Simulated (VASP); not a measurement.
Calculation: r2SCAN meta-GGA, VASP's PBE PAW potentials (set 64) (plane waves; VASP).

VASP input:

POSCAR:
```
CdIn2O4
1
    0.0000000000     4.6019135326     4.6019135326
    4.6019135326    -0.0000000000     4.6019135326
    4.6019135326     4.6019135326    -0.0000000000
Cd In O
2 4 8
Direct
  0.2500000000   0.2500000000   0.2500000000
  0.0000000000   0.0000000000   0.0000000000
  0.1250000000   0.6250000000   0.6250000000
  0.6250000000   0.6250000000   0.1250000000
  0.6250000000   0.1250000000   0.6250000000
  0.6250000000   0.6250000000   0.6250000000
  0.8619799307   0.8619799307   0.8619799307
  0.8359397921   0.3880200693   0.3880200693
  0.8619799307   0.8619799307   0.4140602079
  0.3880200693   0.8359397921   0.3880200693
  0.4140602079   0.8619799307   0.8619799307
  0.3880200693   0.3880200693   0.3880200693
  0.8619799307   0.4140602079   0.8619799307
  0.3880200693   0.3880200693   0.8359397921
```

INCAR:
```
SYSTEM = CdIn2O4
PREC = Accurate
ENCUT = 520
EDIFF = 1E-6
NELM = 100
ALGO = Normal
LREAL = Auto
LASPH = .TRUE.
ISMEAR = 0
SIGMA = 0.05
METAGGA = R2SCAN
LMIXTAU = .TRUE.
LMAXMIX = 4
LWAVE = .FALSE.
LCHARG = .FALSE.
IBRION = 2
ISIF = 3
NSW = 60
EDIFFG = -0.02
```

### KPOINTS
```
Automatic mesh
0
Gamma
4 4 4
0 0 0
```

POTCAR, in this order: Cd In_d O (PBE.64 set). Program: vasp_std.

Output

OUTCAR:
```
 ion  position               nearest neighbor table
   1  0.250  0.250  0.250-  12 2.20  10 2.20   8 2.20  14 2.20   4 3.82   5 3.82   3 3.82   3 3.82
                             5 3.82   6 3.82   3 3.82   4 3.82   6 3.82   4 3.82   5 3.82   6 3.82
   2  0.000  0.000  0.000-   7 2.20   9 2.20  11 2.20  13 2.20   4 3.82   6 3.82   3 3.82   5 3.82
                             6 3.82   3 3.82   4 3.82   5 3.82   4 3.82   5 3.82   6 3.82   3 3.82
   3  0.125  0.625  0.625-   9 2.19  10 2.19  13 2.19  14 2.19   7 2.19  12 2.19   6 3.25   4 3.25
                             5 3.25   4 3.25   5 3.25   6 3.25   2 3.82   2 3.82   1 3.82   1 3.82
   4  0.625  0.625  0.125-   8 2.19  10 2.19  11 2.19  13 2.19  12 2.19   7 2.19   6 3.25   3 3.25
                             5 3.25   6 3.25   5 3.25   3 3.25   1 3.82   1 3.82   2 3.82   1 3.82
   5  0.625  0.125  0.625-   8 2.19   9 2.19  11 2.19  14 2.19  12 2.19   7 2.19   6 3.25   4 3.25
                             3 3.25   4 3.25   6 3.25   3 3.25   2 3.82   1 3.82   1 3.82   1 3.82
   6  0.625  0.625  0.625-   8 2.19   9 2.19  10 2.19  11 2.19  13 2.19  14 2.19   3 3.25   4 3.25
                             5 3.25   4 3.25   5 3.25   3 3.25   2 3.82   1 3.82   2 3.82   1 3.82
   7  0.862  0.862  0.862-   3 2.19   4 2.19   5 2.19   2 2.20
   8  0.836  0.388  0.388-   4 2.19   5 2.19   6 2.19   1 2.20
   9  0.862  0.862  0.414-   3 2.19   5 2.19   6 2.19   2 2.20
  10  0.388  0.836  0.388-   3 2.19   4 2.19   6 2.19   1 2.20
  11  0.414  0.862  0.862-   4 2.19   5 2.19   6 2.19   2 2.20
  12  0.388  0.388  0.388-   3 2.19   4 2.19   5 2.19   1 2.20
  13  0.862  0.414  0.862-   3 2.19   4 2.19   6 2.19   2 2.20
  14  0.388  0.388  0.836-   3 2.19   5 2.19   6 2.19   1 2.20
  LATTYP: Found a face centered cubic cell.
 ALAT       =     9.2038270652
 Subroutine PRICEL returns:
 Original cell was already a primitive cell.
 Subroutine GETGRP returns: Found 48 space group operations
The static configuration has the point symmetry T_d .
 The point group associated with its full space group is O_h .
The dynamic configuration has the point symmetry T_d .
 Subroutine INISYM returns: Found 48 space group operations
 Subroutine IBZKPT returns following result:
 Found      8 irreducible k-points:

 Following reciprocal coordinates:
            Coordinates               Weight
  0.000000  0.000000  0.000000      1.000000
  0.250000  0.000000  0.000000      8.000000
  0.500000  0.000000  0.000000      4.000000
  0.250000  0.250000  0.000000      6.000000
  0.500000  0.250000  0.000000     24.000000
...
```

File OSZICAR:
```
       N       E                     dE             d eps       ncg     rms          rms(c)
DAV:   1     0.175207976494E+04    0.17521E+04   -0.59472E+04  1200   0.227E+03
DAV:   2     0.155644528665E+03   -0.15964E+04   -0.15347E+04  1240   0.677E+02
DAV:   3    -0.213249336238E+03   -0.36889E+03   -0.35503E+03  1306   0.284E+02
DAV:   4    -0.247777059888E+03   -0.34528E+02   -0.34110E+02  1584   0.944E+01
DAV:   5    -0.248621402886E+03   -0.84434E+00   -0.84092E+00  1488   0.160E+01    0.296E+01
DAV:   6    -0.209580501143E+03    0.39041E+02   -0.45828E+01  1960   0.781E+01    0.223E+01
DAV:   7    -0.199486949210E+03    0.10094E+02   -0.89400E+00  1264   0.155E+01    0.840E+00
DAV:   8    -0.204510803474E+03   -0.50239E+01   -0.30736E+00  1424   0.110E+01    0.584E+00
DAV:   9    -0.201326987011E+03    0.31838E+01   -0.14674E+00  1314   0.720E+00    0.149E+00
DAV:  10    -0.201902768248E+03   -0.57578E+00   -0.43592E-01  1280   0.373E+00    0.672E-01
DAV:  11    -0.201981676629E+03   -0.78908E-01   -0.65695E-02  1720   0.143E+00    0.801E-01
DAV:  12    -0.202003747318E+03   -0.22071E-01   -0.67373E-02  1216   0.141E+00    0.654E-01
DAV:  13    -0.202021576986E+03   -0.17830E-01   -0.21665E-02  1408   0.934E-01    0.301E-01
DAV:  14    -0.201998939467E+03    0.22638E-01   -0.16426E-02  1196   0.710E-01    0.201E-01
DAV:  15    -0.202027125004E+03   -0.28186E-01   -0.14663E-02  1196   0.605E-01    0.121E-01
DAV:  16    -0.202026998603E+03    0.12640E-03   -0.11331E-03  1752   0.174E-01    0.688E-02
DAV:  17    -0.202027028727E+03   -0.30123E-04   -0.23716E-05  1344   0.258E-02    0.442E-02
DAV:  18    -0.202027088364E+03   -0.59637E-04   -0.12489E-05  1560   0.355E-02    0.246E-02
DAV:  19    -0.202027227324E+03   -0.13896E-03   -0.79841E-05  1234   0.476E-02    0.128E-02
DAV:  20    -0.202027230610E+03   -0.32861E-05   -0.61828E-06  1264   0.132E-02    0.902E-03
DAV:  21    -0.202027229601E+03    0.10095E-05   -0.26789E-07   712   0.344E-03    0.905E-03
DAV:  22    -0.202027230669E+03   -0.10686E-05   -0.28384E-07   678   0.616E-03    0.608E-03
DAV:  23    -0.202027231289E+03   -0.61941E-06   -0.22490E-06   904   0.618E-03
   1 F= -.20202723E+03 E0= -.20202723E+03  d E =-.202027E+03
       N       E                     dE             d eps       ncg     rms          rms(c)
DAV:   1    -0.202148384794E+03   -0.12115E+00   -0.32496E+00  1530   0.162E+01    0.304E+00
DAV:   2    -0.202043496825E+03    0.10489E+00   -0.30488E-01  1500   0.414E+00    0.829E-01
DAV:   3    -0.202032214607E+03    0.11282E-01   -0.23521E-02  1586   0.191E+00    0.594E-01
DAV:   4    -0.202029433524E+03    0.27811E-02   -0.10125E-02  1606   0.122E+00    0.491E-01
DAV:   5    -0.202030474649E+03   -0.10411E-02   -0.22048E-03  1212   0.298E-01    0.166E-01
DAV:   6    -0.202030176205E+03    0.29844E-03   -0.27965E-04  1308   0.110E-01    0.115E-01
DAV:   7    -0.202030035835E+03    0.14037E-03   -0.51151E-04  1196   0.154E-01    0.383E-02
DAV:   8    -0.202030411017E+03   -0.37518E-03   -0.29728E-04  1260   0.102E-01    0.532E-02
DAV:   9    -0.202030481233E+03   -0.70216E-04   -0.48513E-05  1224   0.384E-02    0.196E-02
DAV:  10    -0.202030483624E+03   -0.23906E-05   -0.64061E-06  1174   0.146E-02    0.156E-02
DAV:  11    -0.202030485483E+03   -0.18595E-05   -0.66118E-07   792   0.548E-03    0.886E-03
DAV:  12    -0.202030486976E+03   -0.14929E-05   -0.44896E-07   712   0.691E-03    0.445E-03
DAV:  13    -0.202030486950E+03    0.26390E-07   -0.13375E-07   634   0.256E-03
   2 F= -.20203049E+03 E0= -.20203049E+03  d E =-.325566E-02
       N       E                     dE             d eps       ncg     rms          rms(c)
DAV:   1    -0.202042334942E+03   -0.11848E-01   -0.29113E-01  1528   0.478E+00    0.926E-01
DAV:   2    -0.202032761395E+03    0.95735E-02   -0.27625E-02  1508   0.126E+00    0.246E-01
DAV:   3    -0.202031772221E+03    0.98917E-03   -0.21249E-03  1592   0.571E-01    0.176E-01
DAV:   4    -0.202031525370E+03    0.24685E-03   -0.88698E-04  1616   0.361E-01    0.148E-01
DAV:   5    -0.202031649436E+03   -0.12407E-03   -0.19027E-04  1228   0.878E-02    0.492E-02
DAV:   6    -0.202031611880E+03    0.37556E-04   -0.27562E-05  1304   0.354E-02    0.353E-02
DAV:   7    -0.202031635283E+03   -0.23403E-04   -0.44872E-05  1204   0.459E-02    0.108E-02
DAV:   8    -0.202031646831E+03   -0.11549E-04   -0.26146E-05  1268   0.300E-02    0.161E-02
DAV:   9    -0.202031656978E+03   -0.10146E-04   -0.47523E-06  1020   0.121E-02    0.583E-03
DAV:  10    -0.202031656423E+03    0.55463E-06   -0.54352E-07   838   0.435E-03
   3 F= -.20203166E+03 E0= -.20203166E+03  d E =-.442513E-02
       N       E                     dE             d eps       ncg     rms          rms(c)
DAV:   1    -0.202031970802E+03   -0.31382E-03   -0.82989E-03  1536   0.809E-01    0.158E-01
DAV:   2    -0.202031695958E+03    0.27484E-03   -0.79335E-04  1524   0.213E-01    0.412E-02
DAV:   3    -0.202031669669E+03    0.26289E-04   -0.60491E-05  1590   0.967E-02    0.295E-02
DAV:   4    -0.202031661974E+03    0.76950E-05   -0.24381E-05  1510   0.606E-02    0.246E-02
DAV:   5    -0.202031669575E+03   -0.76014E-05   -0.56712E-06  1216   0.150E-02    0.791E-03
DAV:   6    -0.202031667552E+03    0.20234E-05   -0.75751E-07   760   0.598E-03    0.514E-03
DAV:   7    -0.202031671195E+03   -0.36427E-05   -0.11214E-06   760   0.861E-03    0.124E-03
DAV:   8    -0.202031670063E+03    0.11311E-05   -0.35942E-07   696   0.563E-03    0.142E-03
DAV:   9    -0.202031670686E+03   -0.62266E-06   -0.65000E-08   626   0.220E-03
   4 F= -.20203167E+03 E0= -.20203167E+03  d E =-.443940E-02
       N       E                     dE             d eps       ncg     rms          rms(c)
DAV:   1    -0.202031693283E+03   -0.23220E-04   -0.54502E-04  1536   0.208E-01    0.391E-02
DAV:   2    -0.202031676096E+03    0.17188E-04   -0.50899E-05  1522   0.541E-02    0.109E-02
DAV:   3    -0.202031673600E+03    0.24952E-05   -0.33484E-06  1038   0.246E-02    0.732E-03
DAV:   4    -0.202031673215E+03    0.38594E-06   -0.15931E-06   624   0.154E-02
   5 F= -.20203167E+03 E0= -.20203167E+03  d E =-.444193E-02
       N       E                     dE             d eps       ncg     rms          rms(c)
DAV:   1    -0.202031784361E+03   -0.11076E-03   -0.18556E-01  1224   0.164E+00    0.191E-01
DAV:   2    -0.202032025334E+03   -0.24097E-03   -0.53001E-03  1420   0.335E-01    0.625E-02
DAV:   3    -0.202032038471E+03   -0.13137E-04   -0.15191E-04  1464   0.785E-02    0.417E-02
DAV:   4    -0.202032004010E+03    0.34461E-04   -0.73949E-05  1192   0.473E-02    0.169E-02
DAV:   5    -0.202032030375E+03   -0.26365E-04   -0.68422E-05  1208   0.521E-02    0.576E-03
DAV:   6    -0.202032048658E+03   -0.18283E-04   -0.19720E-05  1160   0.258E-02    0.678E-03
DAV:   7    -0.202032050224E+03   -0.15653E-05   -0.60466E-07   884   0.534E-03    0.314E-03
DAV:   8    -0.202032050007E+03    0.21694E-06   -0.14934E-07   636   0.304E-03
   6 F= -.20203205E+03 E0= -.20203205E+03  d E =-.376792E-03
```

OUTCAR:
```
------------------------ aborting loop because EDIFF is reached ----------------------------------------
  FORCE on cell =-STRESS in cart. coord.  units (eV):
  Direction    XX          YY          ZZ          XY          YZ          ZX
  --------------------------------------------------------------------------------------
  Total       -0.0104668     -0.0104668     -0.0104668     -0.0000000     -0.0000000     -0.0000000
  in kB       -0.0854483     -0.0854483     -0.0854483     -0.0000000     -0.0000000     -0.0000000
  external PRESSURE =      -0.0854483 kB  Pullay stress =       0.0000000 kB
  volume of cell :      196.26
      direct lattice vectors                 reciprocal lattice vectors
     0.000000000  4.612434994  4.612434994    -0.108402612  0.108402612  0.108402612
     4.612434994 -0.000000000  4.612434994     0.108402612 -0.108402612  0.108402612
     4.612434994  4.612434994 -0.000000000     0.108402612  0.108402612 -0.108402612
 POSITION                                       TOTAL-FORCE (eV/Angst)
 -----------------------------------------------------------------------------------
      2.30622      2.30622      2.30622        -0.000000     -0.000000     -0.000000
      9.22487      9.22487      9.22487        -0.000000     -0.000000     -0.000000
      5.76554      3.45933      3.45933        -0.000000     -0.000000     -0.000000
      3.45933      3.45933      5.76554        -0.000000     -0.000000     -0.000000
      3.45933      5.76554      3.45933        -0.000000     -0.000000     -0.000000
      5.76554      5.76554      5.76554        -0.000000     -0.000000     -0.000000
      7.94972      7.94972      7.94972        -0.003632     -0.003632     -0.003632
      3.58136      5.64351      5.64351         0.003632     -0.003632     -0.003632
      5.88758      5.88758      7.94972         0.003632      0.003632     -0.003632
      5.64351      3.58136      5.64351        -0.003632      0.003632     -0.003632
      7.94972      5.88758      5.88758        -0.003632      0.003632      0.003632
      3.58136      3.58136      3.58136         0.003632      0.003632      0.003632
      5.88758      7.94972      5.88758         0.003632     -0.003632      0.003632
      5.64351      5.64351      3.58136        -0.003632     -0.003632      0.003632
 -----------------------------------------------------------------------------------
    total drift:                                0.000000      0.000000     -0.000000
  FREE ENERGIE OF THE ION-ELECTRON SYSTEM (eV)
  ---------------------------------------------------
  free  energy   TOTEN  =      -202.0320500067 eV

  energy  without entropy=     -202.0320500067  energy(sigma->0) =     -202.03205001

 reached required accuracy - stopping structural energy minimisation
```
(Selected blocks of OUTCAR.)

File CONTCAR:
```
CdIn2O4
   1.00000000000000
     0.0000000000000000    4.6124349944103340    4.6124349944103340
     4.6124349944103340   -0.0000000000000000    4.6124349944103340
     4.6124349944103340    4.6124349944103340   -0.0000000000000000
  Cd              In              O
     2     4     8
Direct
     0.2500000000000000    0.2500000000000000    0.2500000000000000
     1.0000000000000000    1.0000000000000000    1.0000000000000000
     0.1250000000000000    0.6250000000000000    0.6250000000000000
     0.6250000000000000    0.6250000000000000    0.1250000000000000
     0.6250000000000000    0.1250000000000000    0.6250000000000000
     0.6250000000000000    0.6250000000000000    0.6250000000000000
     0.8617707416523196    0.8617707416523196    0.8617707416523196
     0.8353122249569518    0.3882292583476804    0.3882292583476804
     0.8617707416523196    0.8617707416523196    0.4146877750430483
     0.3882292583476804    0.8353122249569518    0.3882292583476804
     0.4146877750430483    0.8617707416523196    0.8617707416523196
     0.3882292583476804    0.3882292583476804    0.3882292583476804
     0.8617707416523196    0.4146877750430483    0.8617707416523196
     0.3882292583476804    0.3882292583476804    0.8353122249569518
```

**OUTCAR**
```
 val. band max:        3.0656933265   @ k =   0.5000   0.0000   0.0000

 cond. band min:       4.5984692410   @ k =   0.0000   0.0000   0.0000


 Fermi energy:         3.3327389466

 k-point     1 :       0.0000    0.0000    0.0000
  band No.  band energies     occupation
      1     -15.2021      2.00000
      2     -14.6220      2.00000
      3     -14.6220      2.00000
      4     -14.6220      2.00000
      5     -14.3758      2.00000
      6     -14.1426      2.00000
      7     -14.1426      2.00000
      8     -14.1426      2.00000
      9      -9.5218      2.00000
     10      -9.5218      2.00000
     11      -9.5138      2.00000
     12      -9.2849      2.00000
     13      -9.2849      2.00000
     14      -9.2848      2.00000
     15      -9.2709      2.00000
     16      -9.2708      2.00000
     17      -9.2708      2.00000
     18      -9.1348      2.00000
     19      -9.1348      2.00000
     20      -9.0075      2.00000
     21      -9.0075      2.00000
     22      -9.0075      2.00000
     23      -8.8880      2.00000
     24      -8.8880      2.00000
     25      -8.8880      2.00000
     26      -8.2851      2.00000
     27      -8.2851      2.00000
     28      -8.2851      2.00000
     29      -3.0707      2.00000
     30      -3.0707      2.00000
     31      -2.9524      2.00000
     32      -2.9524      2.00000
     33      -2.9524      2.00000
     34      -2.9259      2.00000
     35      -2.9258      2.00000
     36      -2.9258      2.00000
     37      -2.7816      2.00000
     38      -2.7816      2.00000
     39      -1.5902      2.00000
     40      -1.5902      2.00000
     41      -1.5901      2.00000
     42      -1.5774      2.00000
     43      -1.4237      2.00000
     44      -0.2569      2.00000
     45      -0.2569      2.00000
     46       1.0782      2.00000
     47       1.0782      2.00000
     48       1.0782      2.00000
     49       1.3930      2.00000
     50       1.3930      2.00000
     51       1.3930      2.00000
...
```

Unless said otherwise, spin-orbit coupling is left out, though it shifts the bands of the heavy elements here.

The structure comes from a computed database's CdIn2O4 entry (Fd-3m); how it stands against other phases isn't given here. This run relaxes it. Symmetry was kept, so distortions that lower it aren't found. The start is the result of an earlier pass.
